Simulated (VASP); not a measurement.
Level of theory: PBE GGA with D3 dispersion (Becke-Johnson damping), VASP's PBE PAW potentials (set 64) (plane waves; VASP 6.6.1).

The input files of a VASP run:

POSCAR:
```
MoSe2
1
    3.2764092248    -0.0000000000     0.0000000000
   -1.6382046124     2.8374540888    -0.0000000000
    0.0000000000    -0.0000000000    12.7041498689
Se Mo
4 2
Direct
  0.3333330000   0.6666670000   0.6181758191
  0.6666670000   0.3333330000   0.1181758191
  0.3333330000   0.6666670000   0.8818241809
  0.6666670000   0.3333330000   0.3818241809
  0.3333330000   0.6666670000   0.2500000000
  0.6666670000   0.3333330000   0.7500000000
```

KPOINTS:
```
Automatic mesh
0
Gamma
7 7 2
0 0 0
```

**INCAR**
```
NELM=100   # most electronic steps
ISIF=3
GGA=PE   # PBE
EDIFF=1E-6
SYSTEM=MoSe2
LASPH=.TRUE.   # aspherical one-centre terms
LMAXMIX=4   # l cut-off of mixed one-centre charges
IVDW=12   # D3, Becke-Johnson
ISMEAR=0
SIGMA=0.05   # width (eV)
EDIFFG=-0.02   # ionic stop
NSW=60
IBRION=2   # conjugate gradients
LCHARG=.FALSE.
ENCUT=400
ALGO=Normal   # blocked Davidson
LREAL=.FALSE.   # projection in real space or not
LWAVE=.FALSE.
PREC=Accurate
```

POTCAR, in this order: Se Mo_sv (PBE.64 set). Program: vasp_std.

Question: What will the output report for the number of irreducible k-points (NKPTS), number of bands (NBANDS), largest plane-wave count, number of space-group operations, FFT grid (NGX, NGY, NGZ)?

Answer: 
The number of irreducible k-points (NKPTS) comes out as 16 and the number of bands (NBANDS) comes out as 31. The largest plane-wave count is 2178 and the number of space-group operations is 24. The FFT grid (NGX, NGY, NGZ) is 24 × 24 × 84.

The structure comes from a measured MoSe2 entry (P6_3/mmc) of the Crystallography Open Database, whose conditions weren't checked. This run relaxes it. Symmetry was kept, so distortions that lower it aren't found. The start is the result of an earlier pass.
